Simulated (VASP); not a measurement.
Output of a VASP run:

File OUTCAR:
```
 ion  position               nearest neighbor table
   1  0.000  0.000  0.000-   2 3.48   2 3.48   2 3.48   2 3.48   2 3.48   2 3.48   2 3.48   2 3.48
  LATTYP: Found a simple cubic cell.
 ALAT       =     4.0232869654
 Subroutine PRICEL returns:
 Original cell was already a primitive cell.
 Subroutine GETGRP returns: Found 48 space group operations
The static configuration has the point symmetry O_h .
The dynamic configuration has the point symmetry O_h .
 Subroutine INISYM returns: Found 48 space group operations
 Subroutine IBZKPT returns following result:
 Found     20 irreducible k-points:

 Following reciprocal coordinates:
            Coordinates               Weight
  0.000000  0.000000  0.000000      1.000000
  0.142857  0.000000  0.000000      6.000000
  0.285714  0.000000  0.000000      6.000000
  0.428571  0.000000  0.000000      6.000000
  0.142857  0.142857  0.000000     12.000000
  0.285714  0.142857  0.000000     24.000000
  0.428571  0.142857  0.000000     24.000000
  0.285714  0.285714  0.000000     12.000000
  0.428571  0.285714  0.000000     24.000000
  0.428571  0.428571  0.000000     12.000000
  0.142857  0.142857  0.142857      8.000000
  0.285714  0.142857  0.142857     24.000000
  0.428571  0.142857  0.142857     24.000000
  0.285714  0.285714  0.142857     24.000000
  0.428571  0.285714  0.142857     48.000000
  0.428571  0.428571  0.142857     24.000000
  0.285714  0.285714  0.285714      8.000000
  0.428571  0.285714  0.285714     24.000000
  0.428571  0.428571  0.285714     24.000000
  0.428571  0.428571  0.428571      8.000000
   k-points           NKPTS =     20   k-points in BZ     NKDIM =     20   number of bands    NBANDS=     12
   number of dos      NEDOS =    301   number of ions     NIONS =      2
   total plane-waves  NPLWV =  27000
   dimension x,y,z NGX =    30 NGY =   30 NGZ =   30
   dimension x,y,z NGXF=    60 NGYF=   60 NGZF=   60
   ions per type =               1   1
   PREC   = accura    normal or accurate (medium, high low for compatibility)
   ISTART =      0    job   : 0-new  1-cont  2-samecut
   ICHARG =      2    charge: 1-file 2-atom 10-const
   ISPIN  =      1    spin polarized calculation?
   LNONCOLLINEAR =      F non collinear calculations
   LSORBIT =      F    spin-orbit coupling
   INIWAV =      1    electr: 0-lowe 1-rand  2-diag
   ENCUT  =  500.0 eV  36.75 Ry    6.06 a.u.   7.34  7.34  7.34*2*pi/ulx,y,z
   NELM   =    100;   NELMIN=  2; NELMDL= -5     # of ELM steps
   EDIFF  = 0.1E-05   stopping-criterion for ELM
   LREAL  =      F    real-space projection
   NLSPLINE    = F    spline interpolate recip. space projectors
   LMAXMIX     =    4 max onsite mixed and CHGCAR
   VOSKOWN=      0    Vosko Wilk Nusair interpolation
   EDIFFG = -.2E-01   stopping-criterion for IOM
   NSW    =     40    number of steps for IOM
   NBLOCK =      1;   KBLOCK =     40    inner block; outer block
   IBRION =      2    ionic relax: 0-MD 1-quasi-New 2-CG
   NFREE  =      1    steps in history (QN), initial steepest desc. (CG)
   ISIF   =      3    stress and relaxation
   ISYM   =      2    0-nonsym 1-usesym 2-fastsym
   TEIN   =    0.0    initial temperature
   TEBEG  =    0.0;   TEEND  =   0.0 temperature during run
   SMASS  =  -3.00    Nose mass-parameter (am)
   PSTRESS=    0.0 pullay stress
   NELECT =      16.0000    total number of electrons
   EFERMI =   0.00;   METHOD = LEGACY
   ISMEAR =     0;   SIGMA  =   0.05  broadening in eV -4-tet -1-fermi 0-gaus
   IALGO  =     38    algorithm
   LDIAG  =      T    sub-space diagonalisation (order eigenvalues)
   IMIX   =      4    mixing-type and parameters
     AMIX     =   0.40;   BMIX     =  1.00
     AMIX_MAG =   1.60;   BMIX_MAG =  1.00
     AMIN     =   0.10
   GGA     = PS    functional components
   VOSKOWN =     0    Vosko Wilk Nusair interpolation
   LHFCALC =     F    Hartree Fock is set to
   LHFONE  =     F    Hartree Fock one center treatment
   AEXX    =    0.0000 exact exchange contribution
...
```

**OSZICAR**
```
       N       E                     dE             d eps       ncg     rms          rms(c)
DAV:   1     0.611105387539E+02    0.61111E+02   -0.67367E+03   480   0.112E+03
DAV:   2    -0.506930476794E+01   -0.66180E+02   -0.62416E+02   584   0.202E+02
DAV:   3    -0.839698403571E+01   -0.33277E+01   -0.32904E+01   656   0.395E+01
DAV:   4    -0.853643800784E+01   -0.13945E+00   -0.13936E+00   704   0.795E+00
DAV:   5    -0.853816466909E+01   -0.17267E-02   -0.17266E-02   656   0.932E-01    0.143E+01
DAV:   6    -0.842595244549E+01    0.11221E+00   -0.17849E-01   596   0.250E+00    0.896E+00
DAV:   7    -0.841194416607E+01    0.14008E-01   -0.21885E-01   680   0.314E+00    0.762E-01
DAV:   8    -0.840864298181E+01    0.33012E-02   -0.33635E-02   584   0.942E-01    0.271E-01
DAV:   9    -0.840876874126E+01   -0.12576E-03   -0.11068E-03   612   0.240E-01    0.123E-01
DAV:  10    -0.840882770062E+01   -0.58959E-04   -0.82510E-05   612   0.591E-02    0.223E-02
DAV:  11    -0.840883326901E+01   -0.55684E-05   -0.11582E-05   624   0.218E-02    0.163E-02
DAV:  12    -0.840883292692E+01    0.34209E-06   -0.77859E-07   432   0.592E-03
   1 F= -.84088329E+01 E0= -.84088329E+01  d E =-.840883E+01
```

File OUTCAR:
```
------------------------ aborting loop because EDIFF is reached ----------------------------------------
  FORCE on cell =-STRESS in cart. coord.  units (eV):
  Direction    XX          YY          ZZ          XY          YZ          ZX
  --------------------------------------------------------------------------------------
  Total       -0.0231573     -0.0231573     -0.0231573      0.0000000      0.0000000      0.0000000
  in kB       -0.5697115     -0.5697115     -0.5697115      0.0000000      0.0000000      0.0000000
  external PRESSURE =      -0.5697115 kB  Pullay stress =       0.0000000 kB
  volume of cell :       65.12
      direct lattice vectors                 reciprocal lattice vectors
     4.023286965  0.000000000  0.000000000     0.248552989  0.000000000  0.000000000
     0.000000000  4.023286965  0.000000000     0.000000000  0.248552989  0.000000000
     0.000000000  0.000000000  4.023286965     0.000000000  0.000000000  0.248552989
 POSITION                                       TOTAL-FORCE (eV/Angst)
 -----------------------------------------------------------------------------------
      0.00000      0.00000      0.00000         0.000000      0.000000      0.000000
      2.01164      2.01164      2.01164         0.000000      0.000000      0.000000
 -----------------------------------------------------------------------------------
    total drift:                               -0.000000     -0.000000     -0.000000
  FREE ENERGIE OF THE ION-ELECTRON SYSTEM (eV)
  ---------------------------------------------------
  free  energy   TOTEN  =        -8.4088329269 eV

  energy  without entropy=       -8.4088329269  energy(sigma->0) =       -8.40883293

 reached required accuracy - stopping structural energy minimisation
```
(Selected blocks of OUTCAR.)

### POSCAR
```
SrTe
1
    4.0232869654     0.0000000000     0.0000000000
    0.0000000000     4.0232869654     0.0000000000
    0.0000000000     0.0000000000     4.0232869654
Sr Te
1 1
Direct
  0.0000000000   0.0000000000   0.0000000000
  0.5000000000   0.5000000000   0.5000000000
```

Question: Write an INCAR and KPOINTS that could have produced this output.

Answer: Several could match; the one computed here: the input of the run itself, PBEsol GGA, plane waves, VASP's PBE PAW potentials (set 64).

File KPOINTS:
```
Automatic mesh
0
Gamma
7 7 7
0 0 0
```

INCAR:
```
PREC = Accurate
LASPH = T   ! aspherical one-centre terms
LREAL = F   ! projection in real space or not
NELM = 100   ! most electronic steps
SYSTEM = SrTe
GGA = PS   ! PBEsol
NSW = 40
ISMEAR = 0
LCHARG = F
EDIFFG = -0.02
SIGMA = 0.05   ! width (eV)
ISIF = 3
ALGO = Normal   ! blocked Davidson
LMAXMIX = 4
IBRION = 2   ! conjugate gradients
ENCUT = 500   ! plane-wave cut-off (eV)
LWAVE = F
EDIFF = 1E-6   ! SCF stop (eV)
```

POTCAR, in this order: Sr_sv Te (PBE.64 set). Program: vasp_std.

The structure was generated: SrTe was put into the CsCl type type (Pm-3m), which need not be its known phase. It was relaxed first, which changed the volume by -20 %.
